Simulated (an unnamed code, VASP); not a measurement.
# Al7Cu (Al(100)-(2x1)-Cu surface alloy): VASP beside the unnamed code

One calculation is typed for both programs; each brings its own data sets. How far apart do they land? Of the first pair: The cell is taken from a series of runs on this material, whose earlier steps may have relaxed, scaled, displaced or heated it; both programs get it as it stands.

Program: the unnamed code. Level of theory: plane waves, with VASP 6.6.1 beside it; LDA and PBE with D3(BJ). Results are calculated unless marked as measured.

**1. The structure**

The cell holds 8 atoms: 7 Al and 1 Cu. Its edges and angles: a = 5.728 Å, b = 2.864 Å, c = 23.551 Å, α = 90.0°, β = 90.0°, γ = 90.0°. Vacuum lies along c.

**2. The unnamed code: single point, LDA**

The unnamed code runs on its default PAW (the set named soft_2) files.

With cell and atoms fixed, the geometry can't cause a difference; cores, projectors, grids and the points listed under the comparison can.

File input.yaml:

```yaml
crystal:
  lattice:
    - [5.7275649276, 0.0, 0.0]
    - [0.0, 2.8637824638, 0.0]
    - [0.0, 0.0, 23.551]
  atoms:
    - { symbol: Al, position: [0.25, 0.5, 0.3609188569] }
    - { symbol: Al, position: [0.75, 0.5, 0.3609188569] }
    - { symbol: Al, position: [0.0, 0.0, 0.446902467] }
    - { symbol: Al, position: [0.5, 0.0, 0.446902467] }
    - { symbol: Al, position: [0.2441845787, 0.5, 0.5354228688] }
    - { symbol: Al, position: [0.7558154213, 0.5, 0.5354228688] }
    - { symbol: Al, position: [0.0, 0.0, 0.6216422204] }
    - { symbol: Cu, position: [0.5, 0.0, 0.5984044488] }
kpoints:
  mp_grid: { grid: [10, 20, 1] }
hamiltonian:
  xc: lda
scf:
  occupations: { method: fermi_dirac, width: 0.05 }
  convergence: { dr2_threshold: 1.0e-09 }
  n_extra_bands: 18
efield:
  axis: 3
  dipole_correction: true
  ramp_position: 0.97
  ramp_width: 0.06
output:
  band_densities: [{ e_range: [-0.4, 0] }, { e_range: [0, 0.4] }]
  write_potential: true
  write_density: true
  volumetric_format: npy
```

The run is started by

```bash
$ dft run input.yaml --threads 2 --pin off --max-ram 3072MiB --backend cpu --events-out ev --progress --plain --runs-dir out
```

Numbers of over 12 decimals in the logs are rounded to 6 here.

What it wrote:

```text
scf.n_extra_bands = 18 over 20 filled bands (N_el = 40.0): the run solves 38 bands
Engine: dft, aarch64-unknown-linux-gnu
Pseudopotentials: kind: paw
Pseudopotential: Al, paw, valence charge 3, recommended cutoff 420 eV (normal), Al.paw
Pseudopotential: Cu, paw, valence charge 19, recommended cutoff 420 eV (normal), Cu.paw
Functional definition: SPW92
  exchange = slater_x
  correlation = pw_c
Crystal: 8 atoms, lattice volume = 386.295 Å³
Basis set: ecut = 420 eV, 7573 PW (Γ)
Bands: 38, of which v1, the nominal top of the filled ones, is band 20 counted from 1 (19 counted from 0)
Symmetry: 4 space group operations
Space group: Pmm2 (ITA 25), of the structure as read, at distance tolerance 7.3e-5 Å
k-points: 66 of 200
Non-local potential: Al, projectors of the file, l = 0: 2, l = 1: 2, l = 2: 1
Non-local potential: Cu, projectors of the file, l = 0: 3, l = 1: 2, l = 2: 3, l = 3: 1
PAW form: soft (Blöchl's): semilocal exchange-correlation on the pseudo side does not see the compensation charge
PAW frozen core: Al, regenerated for the run's functional, and the local potential with it (the file was generated under x = pbe(κ = 0.804, μ = 0.219515), c = pbe(β = 0.066725))
PAW frozen core: Cu, regenerated for the run's functional, and the local potential with it (the file was generated under x = pbe(κ = 0.804, μ = 0.219515), c = pbe(β = 0.066725))
PAW one-centre angular grid: Al, 110 points (default); XC on 64 Gauss nodes
PAW one-centre angular grid: Cu, 590 points (default); XC on 64 Gauss nodes
Initial density: superposition of atomic densities (neutral atoms: chi_scale 0, normalization atom), corrected by the library's trained network
Initial wavefunctions: pseudopotential atomic-orbital guess
Functional: x = slater, c = lda
SCF iter   1: F=—  HF=-10143.314048 eV  |F-HF|=—  |Δ(HF+E_count)|=         —  Δρ=4.31e-3  dr2=1.52e-1  ethr=1.77e-3  p=-0.018 e·Å  D=-8.36e-3 V/Å  ΔV_dip=0.20 eV  dr2_dipole=2.91e-2  V_vac-E_F(+/−)=4.57/4.37 eV  ⟨swp⟩=8.4  Hψ=14370  notcnv=0  defer=282
efield: sawtooth ramp at fractional position 0.9700 (set: `efield.ramp_position`, or a place that a band, a saddle search or an elastic batch's reference lends), width 0.0600; the density the first Hamiltonian is built on has a dipole p = -0.018 e·Å; the dipole correction subtracts the counter field D = -8.36e-3 V/Å, which shifts the + side's vacuum level by +0.20 eV against the − side's; the planar-averaged density in the ramp window peaks in size at 1.8e-5 e/Å³
preconditioner: auto → LDOS  [metal: Δε(μ)=0.002 eV  Ē_g=7.852 eV  σ=0.050 eV  W_gap=0.01  n_scr=36 (ndim 8)  ℏωp=10.7 eV  f_vac=0.558  D(μ)=3.45/eV (n_scr^D=18)  β→1.0]
SCF iter   2: F=—  HF=-10143.328853 eV  |F-HF|=—  |Δ(HF+E_count)|=   1.48e-2  Δρ=7.39e-3  dr2=1.28e-1  ethr=3.79e-4  p=-0.010 e·Å  D=-4.55e-3 V/Å  ΔV_dip=0.11 eV  dr2_dipole=1.29e-3  V_vac-E_F(+/−)=4.59/4.48 eV  ⟨swp⟩=2.4  Hψ=4917  notcnv=0  defer=600
SCF iter   3: F=—  HF=-10143.301045 eV  |F-HF|=—  |Δ(HF+E_count)|=   2.78e-2  Δρ=4.92e-4  dr2=8.07e-4  ethr=3.20e-4  p=-0.009 e·Å  D=-4.15e-3 V/Å  ΔV_dip=0.10 eV  dr2_dipole=4.81e-8  V_vac-E_F(+/−)=4.57/4.48 eV  ⟨swp⟩=2.0  Hψ=3235  notcnv=0  defer=600
SCF iter   4: F=—  HF=-10143.301206 eV  |F-HF|=—  |Δ(HF+E_count)|=   1.62e-4  Δρ=2.35e-4  dr2=2.84e-4  ethr=2.02e-6  p=-0.009 e·Å  D=-4.25e-3 V/Å  ΔV_dip=0.10 eV  dr2_dipole=2.20e-5  V_vac-E_F(+/−)=4.59/4.49 eV  ⟨swp⟩=2.0  Hψ=4068  notcnv=0  defer=601
SCF iter   5: F=—  HF=-10143.301275 eV  |F-HF|=—  |Δ(HF+E_count)|=   6.85e-5  Δρ=1.19e-4  dr2=6.26e-5  ethr=7.11e-7  p=-0.009 e·Å  D=-4.31e-3 V/Å  ΔV_dip=0.10 eV  dr2_dipole=3.21e-6  V_vac-E_F(+/−)=4.59/4.49 eV  ⟨swp⟩=2.0  Hψ=2442  notcnv=0  defer=601
SCF iter   6: F=—  HF=-10143.301274 eV  |F-HF|=—  |Δ(HF+E_count)|=   9.89e-7  Δρ=4.45e-5  dr2=6.60e-6  ethr=1.57e-7  p=-0.009 e·Å  D=-4.37e-3 V/Å  ΔV_dip=0.10 eV  dr2_dipole=1.43e-7  V_vac-E_F(+/−)=4.59/4.49 eV  ⟨swp⟩=1.8  Hψ=2571  notcnv=0  defer=601
SCF iter   7: F=—  HF=-10143.301275 eV  |F-HF|=—  |Δ(HF+E_count)|=   6.41e-7  Δρ=9.11e-6  dr2=3.36e-7  ethr=1.65e-8  p=-0.009 e·Å  D=-4.38e-3 V/Å  ΔV_dip=0.10 eV  dr2_dipole=5.26e-8  V_vac-E_F(+/−)=4.59/4.49 eV  ⟨swp⟩=2.3  Hψ=2914  notcnv=0  defer=601
SCF iter   8: F=—  HF=-10143.301249 eV  |F-HF|=—  |Δ(HF+E_count)|=   2.54e-5  Δρ=3.04e-6  dr2=2.97e-8  ethr=8.41e-10  p=-0.009 e·Å  D=-4.39e-3 V/Å  ΔV_dip=0.10 eV  dr2_dipole=6.01e-10  V_vac-E_F(+/−)=4.59/4.49 eV  ⟨swp⟩=1.9  Hψ=2677  notcnv=0  defer=601
SCF iter   9: F=-10143.301249 eV  HF=-10143.301249 eV  |F-HF|=2.41e-9  |Δ(HF+E_count)|=   5.73e-8  Δρ=2.94e-7  dr2=4.53e-10  ethr=2.50e-12  p=-0.009 e·Å  D=-4.39e-3 V/Å  ΔV_dip=0.10 eV  dr2_dipole=5.71e-12  V_vac-E_F(+/−)=4.59/4.49 eV  ⟨swp⟩=19.8  Hψ=15567  notcnv=0
SCF 1 converged in 9 iterations: F = -10143.301249 eV  dr2 = 4.53e-10
  greatest PAW one-centre occupation: 1.000 electrons in one spin orbital (limit 2), on the Cu atom at site 7 (counted from 0), in its partial waves of l = 0
WARN: The output density's exchange-correlation potential varies sharply where the density is thin. Do not read a vacuum level from v_tot or v_xc, or from such a field of the output density. On a cell that repeats whose density bears no net charge and no dipole along the vacuum's axis use v_es (v_loc + v_h of the components); under efield.dipole_correction with no amplitude use v_es + v_field, which holds any externa [...]
SCF converged after 9 iterations
Free energy (F): -10143.301249 eV
Harris-Foulkes:  -10143.301249 eV  (|F-HF|=2.41e-9)
Internal energy: -10143.272108 eV  (E = F + TS)
E sigma→0 (E₀):  -10143.286679 eV
Entropy (-TS):   -0.029141 eV (-3.643 meV/atom)
Fermi energy:    -0.170072 eV
Dipole field:    D = -0.004396 V/Å  (p = -0.009385 e·Å, saw-weighted, corrected)
Work function:   Φ+ = 4.5916 eV   Φ− = 4.4880 eV
Levels:          The Fermi level and band energies are counted from a zero that moves with the ramp; work functions are not
--- Per-component energies (eV) ---
  E_band       = -771.480746
  E_kinetic    = 450.941633
  E_local      = -23382.050574  (includes V_loc(G=0)·N_el)
  E_nonlocal   = 473.243269
  E_hartree    = 11240.595966
  E_xc         = -357.767134
  E_vxc        = -311.946540  (∫ρ·V_xc dr)
  E_paw        = -4697.282279  (= ΣΔE_a)
  E_vpaw       = -482.994393  (= ΣTr[D̂ρ^β])
  E_aug_tail   = 0.000181  (compensation charges beyond the density's cutoff)
  E_efield     = 0.000021  (sawtooth field / dipole correction)
  E_vefield    = 0.134023  (∫n·V_field dr)
  E_ewald      = 6128.207135
  E_core_change = 0.839676  (= ΣΔE_core)
  E_smearing   = -0.029141  (= −TS)
  E_closure    = -0.000000  (closes the sum)
  Σ components = -10143.301249   (vs F -10143.301249, Δ=0.00e0)
--- Band table (eV; the first three rows and the last of 66) ---
  k-point 0: bands = [... 16 lower, -3.0316, -2.4427, -1.9544, -1.4588, 0.4558, 0.8500, 1.6280, 3.1302, ... 14 higher]
  k-point 1: bands = [... 16 lower, -3.0263, -2.3837, -1.9195, -1.4180, 0.4971, 0.8953, 1.6684, 3.1765, ... 14 higher]
  k-point 2: bands = [... 16 lower, -3.0048, -2.2207, -1.8141, -1.2957, 0.6209, 1.0295, 1.7862, 3.2609, ... 14 higher]
  k-point 65: bands = [... 16 lower, -2.3359, -1.5882, -1.5195, -1.0488, -0.5082, 0.9367, 1.2756, 1.7769, ... 14 higher]
--- Band densities, each state counted as filled ---
  window                                       electrons  max residual (eV)  cut levels
  e_range: [-0.4, 0]                            1.450000             7.2e-6           0
  e_range: [0, 0.4]                             1.360000             3.5e-5           0
```

Elapsed: 2 min, on 2 threads of Arm Neoverse N1, shared host; peak memory 1.3 GiB.

Reading the cycles: dr2 is the Hartree energy of the density residual (eV), the measure of convergence; HF is the Harris–Foulkes estimate of the energy, which meets the free energy F at convergence.

**3. VASP: single point, LDA**

The same cell, functional (in two slightly different forms), mesh and smearing now go to VASP, with its own data sets.

Lines of VASP's logs that name or quote its potential files are left out.

File INCAR:

```
SYSTEM = Al7Cu
PREC = Accurate
ENCUT = 520
EDIFF = 1E-06
NELM = 120
ISMEAR = -1
SIGMA = 0.05
LREAL = .FALSE.
ALGO = Normal
GGA = PW92
NBANDS = 24
LASPH = .TRUE.
LORBIT = 11
LWAVE = .FALSE.
LCHARG = .FALSE.
ISIF = 2
LDIPOL = .TRUE.
IDIPOL = 3
DIPOL = 0.5 0.5 0.489
LVHAR = .TRUE.
GGA_COMPAT = .FALSE.
NELMDL = -8
KPAR = 2
```

File POSCAR:

```
Al7Cu
1.0
    5.7275649276      0.0000000000      0.0000000000
    0.0000000000      2.8637824638      0.0000000000
    0.0000000000      0.0000000000     23.5510000000
Al Cu
7 1
Direct
    0.2500000000      0.5000000000      0.3609188569
    0.7500000000      0.5000000000      0.3609188569
    0.0000000000      0.0000000000      0.4469024670
    0.5000000000      0.0000000000      0.4469024670
    0.2441845787      0.5000000000      0.5354228688
    0.7558154213      0.5000000000      0.5354228688
    0.0000000000      0.0000000000      0.6216422204
    0.5000000000      0.0000000000      0.5984044488
```

File KPOINTS:

```
Automatic mesh
0
Gamma
10 20 1
0 0 0
```

Potentials, in the order of the species: Al and Cu (LDA family, release 64).

The run is started by

```bash
$ mpirun -np 2 vasp_std
```

What it wrote:

```text
[banner, memory and clock lines left out]
running    2 mpi-ranks, on    1 nodes
 distrk:  each k-point on    1 cores,    2 groups
 distr:  one band on    1 cores,    1 groups

 POSCAR found type information on POSCAR AlCu
 POSCAR found :  2 types and       8 ions
|                                                                             |
|               ----> ADVICE to this user running VASP <----                  |
|                                                                             |
|     You enforced a specific xc type in the INCAR file but a different       |
|     [... a line on the potential file left out ...]
|     I HOPE YOU KNOW WHAT YOU ARE DOING!                                     |
|                                                                             |

 LDA part: xc-table for (Slater(with rela. corr.)+PW92), standard interpolation
 POSCAR, INCAR and KPOINTS ok, starting setup
 FFT: planning ... GRIDC
 FFT: planning ... GRID_SOFT
 FFT: planning ... GRID
 WAVECAR not read
 entering main loop
       N       E                     dE             d eps       ncg     rms          rms(c)
DAV:   1     0.155682018641E+03    0.15568E+03   -0.10030E+04  3168   0.992E+02
DAV:   2    -0.245807054134E+02   -0.18026E+03   -0.16699E+03  3728   0.208E+02
DAV:   3    -0.342757198292E+02   -0.96950E+01   -0.92168E+01  4184   0.565E+01
DAV:   4    -0.347695204382E+02   -0.49380E+00   -0.49184E+00  4800   0.156E+01
DAV:   5    -0.347867761801E+02   -0.17256E-01   -0.17249E-01  5056   0.242E+00
DAV:   6    -0.347872766420E+02   -0.50046E-03   -0.50043E-03  5080   0.439E-01
DAV:   7    -0.347872961047E+02   -0.19463E-04   -0.19462E-04  5072   0.662E-02
DAV:   8    -0.347872969477E+02   -0.84298E-06   -0.84290E-06  4416   0.118E-02    0.167E+01
DAV:   9    -0.444523842377E+02   -0.96651E+01   -0.11541E+02  4752   0.313E+02    0.159E+01
DAV:  10    -0.351894308740E+02    0.92630E+01   -0.42664E+01  4864   0.766E+01    0.848E+00
DAV:  11    -0.319836045994E+02    0.32058E+01   -0.16193E+01  4384   0.220E+01    0.469E+00
DAV:  12    -0.315114310631E+02    0.47217E+00   -0.56333E+00  4728   0.626E+01    0.205E+00
DAV:  13    -0.314665503920E+02    0.44881E-01   -0.61697E-01  5048   0.155E+01    0.552E-01
DAV:  14    -0.314584612477E+02    0.80891E-02   -0.35391E-02  4416   0.106E+00    0.332E-01
[...]
DAV:  23    -0.314574832937E+02   -0.10968E-04   -0.24906E-06  3200   0.139E-02    0.304E-03
DAV:  24    -0.314574981597E+02   -0.14866E-04   -0.45169E-06  3640   0.454E-02    0.211E-03
DAV:  25    -0.314575014630E+02   -0.33034E-05   -0.34126E-07  2680   0.159E-02    0.576E-04
DAV:  26    -0.314575136934E+02   -0.12230E-04   -0.71292E-07  2752   0.553E-03    0.630E-04
DAV:  27    -0.314575169217E+02   -0.32283E-05   -0.13599E-07  2472   0.656E-03    0.342E-04
DAV:  28    -0.314575193236E+02   -0.24018E-05   -0.10199E-07  2416   0.414E-03    0.308E-04
DAV:  29    -0.314575203413E+02   -0.10178E-05   -0.53697E-08  2280   0.386E-03    0.171E-04
DAV:  30    -0.314575205897E+02   -0.24841E-06   -0.17096E-08  2416   0.212E-03
   1 F= -.31457521E+02 E0= -.31443031E+02  d E =-.289793E-01
```

Parts of OUTCAR (step 3):

```text
ion  position               nearest neighbor table
   1  0.250  0.500  0.361-   2 2.86   2 2.86   4 2.86   3 2.86   4 2.86   3 2.86
   2  0.750  0.500  0.361-   1 2.86   1 2.86   4 2.86   3 2.86   4 2.86   3 2.86
   3  0.000  0.000  0.447-   4 2.86   4 2.86   1 2.86   1 2.86   2 2.86   2 2.86   6 2.89   5 2.89
                             6 2.89   5 2.89
   4  0.500  0.000  0.447-   3 2.86   3 2.86   1 2.86   1 2.86   2 2.86   2 2.86   6 2.92   5 2.92
                             6 2.92   5 2.92
   5  0.244  0.500  0.535-   8 2.53   8 2.53   6 2.80   7 2.85   7 2.85   3 2.89   3 2.89   4 2.92
                             4 2.92   6 2.93
   6  0.756  0.500  0.535-   8 2.53   8 2.53   5 2.80   7 2.85   7 2.85   3 2.89   3 2.89   4 2.92
                             4 2.92   5 2.93
   7  0.000  0.000  0.622-   5 2.85   6 2.85   5 2.85   6 2.85   8 2.92   8 2.92
   8  0.500  0.000  0.598-   5 2.53   6 2.53   5 2.53   6 2.53   7 2.92   7 2.92

  LATTYP: Found a simple orthorhombic cell.
 ALAT       =     2.8637824638
 B/A-ratio  =     2.0000000000
 C/A-ratio  =     8.2237391623

 Subroutine GETGRP returns: Found  4 space group operations
 (whereof  4 operations were pure point group operations)

The static configuration has the point symmetry C_2v.

 Found     66 irreducible k-points:

   k-points           NKPTS =     66   k-points in BZ     NKDIM =     66   number of bands    NBANDS=     24

   dimension x,y,z NGX =    48 NGY =   24 NGZ =  180
   dimension x,y,z NGXF=    96 NGYF=   48 NGZF=  360

   ENCUT  =  520.0 eV  38.22 Ry    6.18 a.u.  10.65  5.32 43.79*2*pi/ulx,y,z

   NELECT =      32.0000    total number of electrons

 k-points in reciprocal lattice and weights: Automatic mesh
   0.00000000  0.00000000  0.00000000       0.005
   0.10000000  0.00000000  0.00000000       0.010
   0.20000000  0.00000000  0.00000000       0.010
   0.30000000  0.00000000  0.00000000       0.010
   0.40000000  0.00000000  0.00000000       0.010
   0.50000000  0.00000000  0.00000000       0.005
   0.00000000  0.05000000  0.00000000       0.010
   0.10000000  0.05000000  0.00000000       0.020
   0.20000000  0.05000000  0.00000000       0.020
[...]
0.40000000  0.50000000  0.00000000       0.010
   0.50000000  0.50000000  0.00000000       0.005

 dipolmoment           0.000000      0.000000      0.008740 electrons x Angstroem

 average (electrostatic) potential at core
       1 -79.1422       2 -79.1422       3 -79.0912       4 -79.1305       5 -79.0512
       6 -79.0512       7 -79.1742       8 -72.7651

 E-fermi :  -0.4230

 k-point     1 :       0.0000    0.0000    0.0000
  band No.  band energies     occupation
    ...
     12      -3.3768      2.00000
     13      -3.3306      2.00000
     14      -2.6956      2.00000
     15      -2.2085      2.00000
     16      -1.7116      2.00000
     17       0.1992      0.00001
     18       0.6089      0.00000
     19       1.3767      0.00000
     20       2.8859      0.00000
     21       3.0304      0.00000
    ...

 k-point     2 :       0.1000    0.0000    0.0000
  band No.  band energies     occupation
    ...
     12      -3.3306      2.00000
     13      -3.1706      2.00000
     14      -3.0794      2.00000
     15      -1.9608      2.00000
     16      -1.3356      2.00000
     17      -0.3492      0.37240
     18       1.0317      0.00000
     19       1.5296      0.00000
     20       2.3501      0.00000
     21       3.3367      0.00000
    ...

 k-point     3 :       0.2000    0.0000    0.0000
  band No.  band energies     occupation
    ...
     13      -3.2571      2.00000
     14      -2.5853      2.00000
     15      -1.8233      2.00000
     16      -0.9562      1.99995
     17      -0.4655      1.40171
     18       0.9367      0.00000
     19       1.8646      0.00000
     20       2.4543      0.00000
     21       3.0476      0.00000
     22       3.4545      0.00000
    ...

  Total       -7.2550166     -6.5830105     -2.1845963      0.0000000      0.0000000      0.0000000
  in kB      -30.0905132    -27.3033370     -9.0607129      0.0000000      0.0000000      0.0000000
  external PRESSURE =     -22.1515210 kB  Pullay stress =       0.0000000 kB

  energy-cutoff  :      520.00
  volume of cell :      386.30
      direct lattice vectors                 reciprocal lattice vectors
     5.727564928  0.000000000  0.000000000     0.174594267  0.000000000  0.000000000
     0.000000000  2.863782464  0.000000000     0.000000000  0.349188534  0.000000000
     0.000000000  0.000000000 23.551000000     0.000000000  0.000000000  0.042461042

 POSITION                                       TOTAL-FORCE (eV/Angst)
 -----------------------------------------------------------------------------------
      1.43189      1.43189      8.50000        -0.022627      0.000000      0.113490
      4.29567      1.43189      8.50000         0.022627      0.000000      0.113490
      0.00000      0.00000     10.52500         0.000000      0.000000      0.047796
      2.86378      0.00000     10.52500         0.000000      0.000000      0.148236
      1.39858      1.43189     12.60974         0.039367      0.000000      0.041760
      4.32898      1.43189     12.60974        -0.039367      0.000000      0.041760
      0.00000      0.00000     14.64030         0.000000      0.000000     -0.144120
      2.86378      0.00000     14.09302         0.000000      0.000000     -0.362411
 -----------------------------------------------------------------------------------
    total drift:                                0.000000      0.000000     -0.001061

  FREE ENERGIE OF THE ION-ELECTRON SYSTEM (eV)
  ---------------------------------------------------
  free  energy   TOTEN  =       -31.4575205897 eV

  energy  without entropy=      -31.4285413140  energy(sigma->0) =      -31.44303095

 vacuum level on the upper side and lower side of the slab         4.164         4.068

 total charge
# of ion       s       p       d       tot
------------------------------------------
    1        0.482   0.296   0.000   0.778
    2        0.482   0.296   0.000   0.778
    3        0.446   0.338   0.000   0.784
    4        0.446   0.336   0.000   0.781
    5        0.432   0.355   0.000   0.787
    6        0.432   0.355   0.000   0.787
    7        0.492   0.276   0.000   0.768
    8        0.472   0.296   9.189   9.957
--------------------------------------------------
tot          3.683   2.548   9.189  15.420

[... 3 further parts left out ...]
```

**4. Side by side**

Known differences besides the potentials themselves: the data sets hold 40 valence electrons in the unnamed code (on its default PAW (the set named soft_2) files) and 32 in VASP; the cutoff is 420 eV in the unnamed code and 520 eV in VASP; VASP's log shows a relativistic correction to its local exchange, the unnamed code's none. Total energies have different zeros and are not compared.

Both answers:

```
                                   quantity  unnamed  VASP  difference
 work function, lower of the two faces (eV)    4.49  4.49        0.00
work function, higher of the two faces (eV)    4.59  4.59        0.00
```

Where the cell holds vacuum, a pressure given here is an average over it and none of the material.

[end of part 1 of 2]

[Lines on the potential files, build, host, timing and source positions are cut from VASP's logs without a mark.]

[Logs are printed without paths, hosts, clocks, repeated set-up lines and the standing remarks that a program may print on its own settings, such as how far it seeks lower states.]

[Hosts, paths, dates, database ids (printed as entryN), source tags and the programs' standing remarks are cut or masked in the printed files.]

[VASP runs that did not converge can be left out without a line of their own.]
